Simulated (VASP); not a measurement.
Method: PBE GGA, VASP's PBE PAW potentials (set 64) (plane waves; VASP).

VASP ran on this input.

File KPOINTS:
```
K-points
0
Gamma
  4 5 1
0 0 0
```

**POSCAR**
```
CuCl(110) slab
1
    5.4224699100     0.0000000000     0.0000000000
    0.0000000000     3.8342655586     0.0000000000
    0.0000000000     0.0000000000    30.3716358440
Cu Cl
8 8
Direct
  0.9264687269   0.0000000000   0.6995335262
  0.6551849611   0.5000000000   0.6606086665
  0.9547941344   0.0000000000   0.6146429554
  0.4461358286   0.5000000000   0.5208148832
  0.9461358286   0.0000000000   0.4791851168
  0.4547941344   0.5000000000   0.3853570446
  0.1551849611   0.0000000000   0.3393913335
  0.4264687269   0.5000000000   0.3004664738
  0.2862476962   0.0000000000   0.6604947635
  0.7625248848   0.5000000000   0.7313144125
  0.2269271617   0.0000000000   0.5349418525
  0.7417166062   0.5000000000   0.5889927209
  0.2417166062   0.0000000000   0.4110072791
  0.7269271617   0.5000000000   0.4650581475
  0.2625248848   0.0000000000   0.2686855875
  0.7862476962   0.5000000000   0.3395052365
```

INCAR:
```
ALGO=Normal
DIPOL=0.5 0.5 0.5
EDIFF=1E-6
ENCUT=400
GGA=PE
IDIPOL=3
ISMEAR=0
LASPH=T
LCHARG=F
LDIPOL=T
LMAXMIX=4
LORBIT=11
LREAL=F
LVHAR=T
LWAVE=F
NELM=100
NELMIN=4
PREC=Normal
SIGMA=0.05
SYSTEM=CuCl(110) slab
```

POTCAR, in this order: Cu Cl (PBE.64 set). Program: vasp_std. Read from the step before: WAVECAR.

### Question
What will the output report for the number of irreducible k-points (NKPTS), largest plane-wave count, number of space-group operations, FFT grid (NGX, NGY, NGZ)?

### Answer

```yaml
number of irreducible k-points (NKPTS): 9
largest_plane_wave_count: 11504
number_of_space_group_operations: 4
FFT grid (NGX, NGY, NGZ): 28 × 20 × 150
```

The cell is a thin slab with vacuum, built from CuCl (zinc blende): (110) face.
